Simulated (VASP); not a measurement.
Calculation: PBE GGA, VASP's PBE PAW potentials (set 64) (plane waves; VASP).

VASP ran on this input.

POSCAR:
```
InP
1
    0.0000000000     2.9579869818     2.9579869818
    2.9579869818     0.0000000000     2.9579869818
    2.9579869818     2.9579869818     0.0000000000
In P
1 1
Direct
  0.0000000000   0.0000000000   0.0000000000
  0.2500000000   0.2500000000   0.2500000000
```

**KPOINTS**
```
Automatic mesh
0
G
7 7 7
```

INCAR:
```
ALGO=Normal
EDIFF=1E-8
EDIFFG=-0.001
ENCUT=400
GGA=PE
IBRION=1
ISIF=2
ISMEAR=0
LASPH=T
LCHARG=F
LMAXMIX=4
LREAL=F
LWAVE=F
NELM=100
NSW=30
PREC=Accurate
SIGMA=0.05
SYSTEM=InP
```

POTCAR, in this order: In_d P (PBE.64 set). Program: vasp_std.

The run wrote:

**OSZICAR**
```
       N       E                     dE             d eps       ncg     rms          rms(c)
DAV:   1     0.101722105963E+03    0.10172E+03   -0.74704E+03   520   0.129E+03
DAV:   2    -0.153455515997E+01   -0.10326E+03   -0.10076E+03   530   0.293E+02
DAV:   3    -0.863304847176E+01   -0.70985E+01   -0.70473E+01   703   0.850E+01
DAV:   4    -0.880099113365E+01   -0.16794E+00   -0.16784E+00   588   0.147E+01
DAV:   5    -0.880998096862E+01   -0.89898E-02   -0.89894E-02   787   0.295E+00    0.541E+00
DAV:   6    -0.842273400876E+01    0.38725E+00   -0.74474E-01   783   0.153E+01    0.334E+00
DAV:   7    -0.839732858593E+01    0.25405E-01   -0.19486E-01   688   0.376E+00    0.123E+00
DAV:   8    -0.839769770460E+01   -0.36912E-03   -0.16336E-02   670   0.186E+00    0.344E-01
DAV:   9    -0.839843847394E+01   -0.74077E-03   -0.23096E-03   661   0.726E-01    0.192E-01
DAV:  10    -0.839847892213E+01   -0.40448E-04   -0.20042E-04   645   0.123E-01    0.127E-01
DAV:  11    -0.839853440885E+01   -0.55487E-04   -0.53366E-05   585   0.560E-02    0.326E-02
DAV:  12    -0.839854502724E+01   -0.10618E-04   -0.35555E-05   626   0.108E-01    0.208E-02
DAV:  13    -0.839854512683E+01   -0.99590E-07   -0.18010E-06   634   0.142E-02    0.174E-02
DAV:  14    -0.839854542039E+01   -0.29356E-06   -0.95959E-07   585   0.100E-02    0.435E-03
DAV:  15    -0.839854552777E+01   -0.10738E-06   -0.99036E-08   645   0.243E-03    0.329E-03
DAV:  16    -0.839854549918E+01    0.28586E-07   -0.82483E-09   360   0.120E-03    0.104E-03
DAV:  17    -0.839854549820E+01    0.97725E-09   -0.84448E-09   300   0.632E-04
   1 F= -.83985455E+01 E0= -.83985455E+01  d E =-.839855E+01
```

OUTCAR:
```
------------------------ aborting loop because EDIFF is reached ----------------------------------------
  FORCE on cell =-STRESS in cart. coord.  units (eV):
  Direction    XX          YY          ZZ          XY          YZ          ZX
  --------------------------------------------------------------------------------------
  Total        0.4223948      0.4223948      0.4223948      0.0000000      0.0000000     -0.0000000
  in kB       13.0740556     13.0740556     13.0740556      0.0000000      0.0000000     -0.0000000
  external PRESSURE =      13.0740556 kB  Pullay stress =       0.0000000 kB
  volume of cell :       51.76
      direct lattice vectors                 reciprocal lattice vectors
     0.000000000  2.957986982  2.957986982    -0.169033874  0.169033874  0.169033874
     2.957986982  0.000000000  2.957986982     0.169033874 -0.169033874  0.169033874
     2.957986982  2.957986982  0.000000000     0.169033874  0.169033874 -0.169033874
  FREE ENERGIE OF THE ION-ELECTRON SYSTEM (eV)
  ---------------------------------------------------
  free  energy   TOTEN  =        -8.3985454982 eV

  energy  without entropy=       -8.3985454982  energy(sigma->0) =       -8.39854550

 reached required accuracy - stopping structural energy minimisation
```
(Selected blocks of OUTCAR.)

The compound is InP in the zinc blende structure. This cell is one point of a volume scan, at 0.98 of the reference volume.
